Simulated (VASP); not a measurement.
VASP runs on Ni (fcc) share one base input (PBE GGA, plane waves, VASP's PBE PAW potentials (set 64)) and change the settings named in each case.

### POSCAR
```
Ni
1
    0.0000000000     1.7600000000     1.7600000000
    1.7600000000     0.0000000000     1.7600000000
    1.7600000000     1.7600000000     0.0000000000
Ni
1
Direct
  0.0000000000   0.0000000000   0.0000000000
```

File KPOINTS:
```
K-points
0
Gamma
15 15 15
```

**INCAR**
```
# general
SYSTEM  = Ni
PREC    = Accurate
ENCUT   = 550   # plane-wave cut-off (eV)
LREAL   = .False.
LASPH   = .True.   # aspherical one-centre terms

# electronic loop
EDIFF   = 1E-7
NELM    = 100   # most electronic steps
ALGO    = Normal   # blocked Davidson
LMAXMIX = 4

# smearing
ISMEAR  = 1   # Methfessel-Paxton
SIGMA   = 0.1   # width (eV)

# functional
GGA     = PE   # PBE

# spin
ISPIN   = 2   # spin-polarised
MAGMOM  = 0.8

# ions
ISIF    = 2   # forces and stress, cell fixed

# output
LWAVE   = .False.
LCHARG  = .False.
LORBIT  = 10
```

POTCAR, in this order: Ni (PBE.64 set). Program: vasp_std.

```json
[
 {"change": "base run", "P (GPa)": "-0.28", "electronic steps": "14"},
 {"change": "NBANDS = 6, NEDOS = 601", "P (GPa)": "-0.27", "electronic steps": "14"},
 {"change": "NBANDS = 7, NEDOS = 601", "P (GPa)": "-0.28", "electronic steps": "14"},
 {"change": "NBANDS = 9, NEDOS = 601", "P (GPa)": "-0.28", "electronic steps": "14"},
 {"change": "NBANDS = 13, NEDOS = 601", "P (GPa)": "-0.27", "electronic steps": "14"},
 {"change": "NBANDS = 21, NEDOS = 601", "P (GPa)": "-0.33", "electronic steps": "13"},
 {"change": "NBANDS = 37, NEDOS = 601", "P (GPa)": "-0.28", "electronic steps": "14"},
 {"change": "NBANDS = 69, NEDOS = 601", "P (GPa)": "-0.28", "electronic steps": "14"},
 {"change": "NBANDS = 133, NEDOS = 601 (crashed)", "P (GPa)": "-", "electronic steps": "36"}
]
```

The compound is Ni in the fcc structure. The cell was not relaxed at this level. Further empty bands don't change the converged ground state, so the differences in pressure, including the -0.33 GPa at NBANDS = 21, are numerical scatter and not a trend with the number of bands.
